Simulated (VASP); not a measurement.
# AgAu (P-1) in VASP: single point with PBE

Aim: the single point of AgAu with PBE.

Program: VASP 6.6.1. These are calculated values, not measurements. Logs are shortened: lines on timing, memory, paths and dates and some standing lists are left out, and cuts for length are marked.

### Step 1. The cell of the first run

The typed cell holds 20 atoms: a = 7.771 Å, b = 7.780 Å, c = 7.756 Å, α = 107.28°, β = 106.39°, γ = 115.11°.

### Step 2. Single point, PBE

INCAR

```
  ALGO = Normal
  EDIFF = 1E-6
  ENCUT = 500
  GGA = PE
  GGA_COMPAT = F
  ISIF = 2
  ISMEAR = 0
  ISYM = 0
  LASPH = T
  LCHARG = F
  LREAL = F
  LWAVE = F
  NBANDS = 126
  NELM = 120
  PREC = Accurate
  SIGMA = 0.1
```

KPOINTS

```
k-points
0
Gamma
  4 4 3
```

POSCAR

```
AgAu
1.0
   -6.2314280716      4.1676846867      2.0478456640
    6.2388480086      4.1753937045     -2.0404986262
   -2.0989399941     -4.1793532832     -6.1876655483
Ag Au
10 10
Direct
    0.5470453912      0.8508048160      0.9005247959
    0.1472690214      0.0478167391      0.6993465465
    0.2014503891      0.3984126527      0.5995283774
    0.6012269152      0.2014009235      0.8007069458
    0.2966455020      0.0994934633      0.3981168866
    0.9970640022      0.0015530677      0.0000180639
    0.7514321150      0.2476644545      0.5000352815
    0.8443507062      0.9470083161      0.2977946431
    0.4518504293      0.1497238579      0.1019363069
    0.9041451056      0.3022092386      0.2022585581
    0.0522864726      0.3469858562      0.8996694989
    0.0996392627      0.6990867578      0.8004447200
    0.2481727438      0.7538669126      0.5015489775
    0.6488563474      0.5501303882      0.6996085935
    0.6962096745      0.9022320037      0.6003842263
    0.3522188350      0.4493239789      0.3018821947
    0.3962764596      0.7998932494      0.1981707418
    0.8016976647      0.5979764629      0.4020770237
    0.5003230137      0.4953508097      0.9985041927
    0.9467981448      0.6512408379      0.0979760177
```

Potentials or basis: VASP PAW PBE potentials, release 64 (Ag, Au).

On the command line:

```
> cat potpaw_PBE.64/Ag/POTCAR potpaw_PBE.64/Au/POTCAR > POTCAR
> mpirun -np 1 vasp_std > vasp.out
```

OUTCAR:

```text
EDIFF = 1E-6
   ENCUT = 500
   GGA = PE
   ISIF = 2
   ISMEAR = 0
   ISYM = 0
   LASPH = T
   LREAL = F
   NELM = 120
   PREC = Accurate

 ion  position               nearest neighbor table
   1  0.547  0.851  0.901-   9 2.89  12 2.92  17 2.92   8 2.92  15 2.93   3 2.93  13 2.93  14 2.94
                             6 2.94   4 2.95  10 2.95  19 2.98
   2  0.147  0.048  0.699-  13 2.88  11 2.89  18 2.92  19 2.92   6 2.93   5 2.94   3 2.95  12 2.95
                             8 2.95   9 2.96  15 2.96   4 2.96
   3  0.201  0.398  0.600-   5 2.89  14 2.92  16 2.92  10 2.92  11 2.93   1 2.93  19 2.93  12 2.94
                             7 2.94   2 2.95   8 2.95  13 2.98
   4  0.601  0.201  0.801-  19 2.88  15 2.89  20 2.92  13 2.92   7 2.93   9 2.94   1 2.95  14 2.95
                            10 2.95   5 2.96  11 2.96   2 2.96
   5  0.297  0.099  0.398-   3 2.89  17 2.92  20 2.92  16 2.92   6 2.93   9 2.93  13 2.93  14 2.94
                             2 2.94   8 2.96   4 2.96   7 2.98
   6  0.997  0.002  0.000-  10 2.89  11 2.91   5 2.93  16 2.93  14 2.93   2 2.93   8 2.94  15 2.94
                            20 2.94   1 2.94  12 2.95   9 2.98
   7  0.751  0.248  0.500-   8 2.89  15 2.91   9 2.93  17 2.93  12 2.93   4 2.93  10 2.94  11 2.94
                            18 2.94   3 2.94  14 2.95   5 2.98
   8  0.844  0.947  0.298-   7 2.89  20 2.91   1 2.92  19 2.93  17 2.93   6 2.94  15 2.94   3 2.95
                             2 2.95  10 2.95   5 2.96  18 2.97
   9  0.452  0.150  0.102-   1 2.89  16 2.92  18 2.92  17 2.92   7 2.93   5 2.93  19 2.93  12 2.94
                             4 2.94  10 2.96   2 2.96   6 2.98
  10  0.904  0.302  0.202-   6 2.89  18 2.91   3 2.92  13 2.93  16 2.93   7 2.94  11 2.94   1 2.95
                             4 2.95   8 2.95   9 2.96  20 2.97
  11  0.052  0.347  0.900-   2 2.89   6 2.91  15 2.91  17 2.93  19 2.93   3 2.93  10 2.94   7 2.94
                            16 2.94   4 2.96  12 2.96  20 2.97
  12  0.100  0.699  0.800-  17 2.91  18 2.92   1 2.92  20 2.93  13 2.93   7 2.93   9 2.94   3 2.94
                             2 2.95   6 2.95  14 2.95  11 2.96
  13  0.248  0.754  0.502-   2 2.88  18 2.91   4 2.92  10 2.93  12 2.93  15 2.93   5 2.93   1 2.93
                            17 2.94  20 2.95  16 2.97   3 2.98
  14  0.649  0.550  0.700-  16 2.91  20 2.92   3 2.92  18 2.93  19 2.93   6 2.93   5 2.94   1 2.94
                             4 2.95   7 2.95  12 2.95  15 2.96
  15  0.696  0.902  0.600-   4 2.89   7 2.91  11 2.91  16 2.93  13 2.93   1 2.93   8 2.94   6 2.94
                            17 2.94   2 2.96  14 2.96  18 2.97
  16  0.352  0.449  0.302-  14 2.91   9 2.92   3 2.92   5 2.92   6 2.93  15 2.93  10 2.93  11 2.94
                            18 2.94  19 2.94  13 2.97  17 2.98
  17  0.396  0.800  0.198-  12 2.91   5 2.92   1 2.92   9 2.92   7 2.93  11 2.93   8 2.93  15 2.94
                            20 2.94  13 2.94  19 2.97  16 2.98
  18  0.802  0.598  0.402-  10 2.91  13 2.91  12 2.92   2 2.92   9 2.92  14 2.93  16 2.94   7 2.94
                            20 2.95  19 2.95   8 2.97  15 2.97
  19  0.500  0.495  0.999-   4 2.88  20 2.91   2 2.92   8 2.93  14 2.93  11 2.93   9 2.93   3 2.93
                            16 2.94  18 2.95  17 2.97   1 2.98
  20  0.947  0.651  0.098-   8 2.91  19 2.91  14 2.92   4 2.92   5 2.92  12 2.93  17 2.94   6 2.94
                            18 2.95  13 2.95  10 2.97  11 2.97

IMPORTANT INFORMATION: All symmetrisations will be switched off!
NOSYMM: (Re-)initialisation of all symmetry stuff for point group C_1.

----------------------------------------------------------------------------------------

                                     Primitive cell

  volume of cell :     357.4257

  direct lattice vectors                    reciprocal lattice vectors
    -6.231428072  4.167684687  2.047845664    -0.096142795  0.119987989 -0.048430904
     6.238848009  4.175393705 -2.040498626     0.048204618  0.119902681 -0.097337883
    -2.098939994 -4.179353283 -6.187665548    -0.047715420  0.000170602 -0.145541351

  length of vectors
     7.771355308  7.779509734  7.756271521     0.161202069  0.161786902  0.153163557

  position of ions in fractional coordinates (direct lattice)
     0.547045391  0.850804816  0.900524796
     0.147269021  0.047816739  0.699346547
     0.201450389  0.398412653  0.599528377
     0.601226915  0.201400924  0.800706946
     0.296645502  0.099493463  0.398116887
     0.997064002  0.001553068  0.000018064
[... 12 lines left out ...]
     0.500323014  0.495350810  0.998504193
     0.946798145  0.651240838  0.097976018

  ion indices of the primitive-cell ions
   primitive index   ion index
                 1           1
                 2           2
                 3           3
                 4           4
                 5           5
                 6           6
[... 12 lines left out ...]
                19          19
                20          20

----------------------------------------------------------------------------------------

 KPOINTS: k-points

Automatic generation of k-mesh.
 Grid dimensions read from file:
 generate k-points for:    4    4    3

 Generating k-lattice:

  Cartesian coordinates                     Fractional coordinates (reciprocal lattice)
    -0.024035699  0.029996997 -0.012107726     0.250000000  0.000000000  0.000000000
     0.012051154  0.029975670 -0.024334471     0.000000000  0.250000000  0.000000000
    -0.015905140  0.000056867 -0.048513784     0.000000000 -0.000000000  0.333333333

  Length of vectors
     0.040300517  0.040446725  0.051054519

  Shift w.r.t. Gamma in fractional coordinates (k-lattice)
     0.000000000  0.000000000  0.000000000

 Subroutine IBZKPT returns following result:
 ===========================================

 Found     26 irreducible k-points:

 Following reciprocal coordinates:
            Coordinates               Weight
  0.000000  0.000000  0.000000      1.000000
  0.250000  0.000000  0.000000      2.000000
  0.500000  0.000000  0.000000      1.000000
  0.000000  0.250000  0.000000      2.000000
  0.250000  0.250000  0.000000      2.000000
  0.500000  0.250000  0.000000      2.000000
[... 16 lines left out ...]
 -0.000000 -0.250000  0.333333      2.000000
  0.250000 -0.250000  0.333333      2.000000
 [... further k-points ...]
   k-points           NKPTS =     26   k-points in BZ     NKDIM =     26   number of bands    NBANDS=    126
   number of dos      NEDOS =    301   number of ions     NIONS =     20
   total plane-waves  NPLWV = 216000
   dimension x,y,z NGX =    60 NGY =   60 NGZ =   60
   dimension x,y,z NGXF=   120 NGYF=  120 NGZF=  120
   ions per type =              10  10
   NGX,Y,Z   is equivalent  to a cutoff of  12.84, 12.82, 12.86 a.u.
   NGXF,Y,Z  is equivalent  to a cutoff of  25.67, 25.64, 25.72 a.u.
 SYSTEM =  unknown system
   PREC   = accura    normal or accurate (medium, high low for compatibility)
   ISTART =      0    job   : 0-new  1-cont  2-samecut
   ICHARG =      2    charge: 1-file 2-atom 10-const
   ISPIN  =      1    spin polarized calculation?
   LNONCOLLINEAR =      F non collinear calculations
   LSORBIT =      F    spin-orbit coupling
   LASPH  =      T    aspherical Exc in radial PAW
   ENCUT  =  500.0 eV  36.75 Ry    6.06 a.u.  14.17 14.18 14.14*2*pi/ulx,y,z
   NELM   =    120;   NELMIN=  2; NELMDL= -5     # of ELM steps
   EDIFF  = 0.1E-05   stopping-criterion for ELM
   LREAL  =      F    real-space projection
   EDIFFG = 0.1E-04   stopping-criterion for IOM
   NSW    =      0    number of steps for IOM
   IBRION =     -1    ionic relax: 0-MD 1-quasi-New 2-CG
   NFREE  =      0    steps in history (QN), initial steepest desc. (CG)
   ISIF   =      2    stress and relaxation
   ISYM   =      0    0-nonsym 1-usesym 2-fastsym
   POTIM  = 0.5000    time-step for ionic-motion
   TEBEG  =    0.0;   TEEND  =   0.0 temperature during run
   PSTRESS=    0.0 pullay stress
   NELECT =     220.0000    total number of electrons
   NUPDOWN=      -1.0000    fix difference up-down
   EMIN   =  10.00;   EMAX   =-10.00  energy-range for DOS
   EFERMI =   0.00;   METHOD = LEGACY
   ISMEAR =     0;   SIGMA  =   0.10  broadening in eV -4-tet -1-fermi 0-gaus
   EFERMI_NEDOS =   21; number of points for ismear=-14 and -15
   IALGO  =     38    algorithm
   IMIX   =      4    mixing-type and parameters
     AMIX     =   0.40;   BMIX     =  1.00
     AMIX_MAG =   1.60;   BMIX_MAG =  1.00
  volume/ion in A,a.u.               =      17.87       120.60
  Fermi-wavevector in a.u.,A,eV,Ry     =   1.392581  2.631597 26.385532  1.939282
  Thomas-Fermi vector in A             =   2.516310
   LORBIT       =      0    0 simple, 1 ext, 2 COOP (PROOUT), +10 PAW based schemes
   GGA     = PE    functional components
   LHFCALC =     F    Hartree Fock is set to
   AEXX    =    0.0000 exact exchange contribution
   IVDW    =     0    specifies the selected vdW correction
   LEPSILON=     F    determine dielectric tensor
   LRPA    =     F    only Hartree local field effects (RPA)
 non-spin polarized calculation
 Gauss-broadening in eV      SIGMA  =   0.10
  energy-cutoff  :      500.00
  volume of cell :      357.43
 maximum number of plane-waves:      9090
 NGX is ok and might be reduce to    60
   NGX = 29   NGY = 29   NGZ = 29

 number of electron     219.9999996 magnetization

 Free energy of the ion-electron system (eV)
  ---------------------------------------------------
  ext. energy  EPLUGINS =         0.00000000
  ---------------------------------------------------
  free energy    TOTEN  =       -60.30262850 eV

  energy without entropy =      -60.28250942  energy(sigma->0) =      -60.29256896

 E-fermi :   8.2487     XC(G=0): -12.1812

 val. band max:        8.2365986506   @ k =   0.2500  -0.2500   0.3333
 cond. band min:       8.2515826647   @ k =  -0.2500  -0.0000   0.3333
 fundamental gap:      0.0149840141
 Fermi energy:         8.2487018246

 k-point     1 :       0.0000    0.0000    0.0000
  band No.  band energies     occupation
      1      -0.3154      2.00000
      2       1.8101      2.00000
      3       1.9577      2.00000
      4       1.9724      2.00000
      5       1.9896      2.00000
      6       2.0689      2.00000
[... 2989 lines left out ...]
    121      11.4979      0.00000
    122      12.3923      0.00000

 [... further k-points ...]

 [bands above 122 left out]

------------------------ aborting loop because EDIFF is reached ----------------------------------------

  FORCE on cell =-STRESS in cart. coord.  units (eV):
  Direction    XX          YY          ZZ          XY          YZ          ZX
  --------------------------------------------------------------------------------------
  -------------------------------------------------------------------------------------
  Total       -0.3251452     -0.3894570     -0.2302857     -0.0465989      0.2309086      0.0628547
  in kB       -1.4574787     -1.7457590     -1.0322663     -0.2088819      1.0350585      0.2817490
  external PRESSURE =      -1.4118347 kB  Pullay stress =       0.0000000 kB

 VOLUME and BASIS-vectors are now :
 -----------------------------------------------------------------------------
  energy-cutoff  :      500.00
  volume of cell :      357.43
      direct lattice vectors                 reciprocal lattice vectors
    -6.231428072  4.167684687  2.047845664    -0.096142795  0.119987989 -0.048430904
     6.238848009  4.175393705 -2.040498626     0.048204618  0.119902681 -0.097337883
    -2.098939994 -4.179353283 -6.187665548    -0.047715420  0.000170602 -0.145541351

 POSITION                                       TOTAL-FORCE (eV/Angst)
 -----------------------------------------------------------------------------------
      0.00902      2.06875     -6.18795        -0.004800     -0.002112      0.000526
     -2.08726     -2.10939     -4.12331         0.000837     -0.001515     -0.000436
     -0.02806     -0.00253     -4.11010         0.004787      0.002124     -0.000518
     -4.17063      0.00022     -4.13425        -0.000826      0.001458      0.000432
     -2.06342     -0.01212     -2.05895        -0.001028      0.002223     -0.002219
     -6.20348      4.16186      2.03855        -0.004607     -0.003996     -0.001728
[... 12 lines left out ...]
     -2.12311     -0.01963     -6.16459        -0.000695      0.001596     -0.000340
     -2.04256      6.25567      0.00380        -0.001589     -0.004440     -0.002583
 -----------------------------------------------------------------------------------
    total drift:                               -0.000088     -0.000080     -0.000054

  FREE ENERGIE OF THE ION-ELECTRON SYSTEM (eV)
  ---------------------------------------------------
  free  energy   TOTEN  =       -60.3026285014 eV

  energy  without entropy=      -60.2825094154  energy(sigma->0) =      -60.29256896
```

Wall time 49 min (1 thread of Intel Xeon 8259CL, shared host); peak memory 0.99 GiB.

Results:

| Property | Result |
| --- | --- |
| Free energy | -60.3026 eV |
| Pressure | -0.1 GPa |
| Largest force | 0.007 eV/Å |
| Band gap on the k mesh | zero (bands 110 and 111 overlap by 1.64 eV) |

Forces in eV/Å, atoms in the order of the input:
```
Ag  -0.005 -0.002  0.001
Ag   0.001 -0.002  0.000
Ag   0.005  0.002 -0.001
Ag  -0.001  0.001  0.000
Ag  -0.001  0.002 -0.002
Ag  -0.005 -0.004 -0.002
Ag   0.005  0.004  0.002
Ag  -0.003 -0.005  0.003
Ag   0.001 -0.002  0.002
Ag   0.003  0.005 -0.003
Au  -0.003 -0.002 -0.002
Au   0.001  0.006  0.000
Au   0.001 -0.002  0.000
Au  -0.001 -0.006  0.000
Au   0.004  0.002  0.002
Au   0.001  0.002  0.001
Au  -0.001 -0.002 -0.001
Au   0.002  0.004  0.003
Au  -0.001  0.002  0.000
Au  -0.002 -0.004 -0.003
```

Stress tensor (GPa, compression positive):
```
-0.15 -0.02  0.03
-0.02 -0.17  0.10
 0.03  0.10 -0.10
```

Caveat: spin-orbit coupling is left out, which moves the levels of the heavy elements.
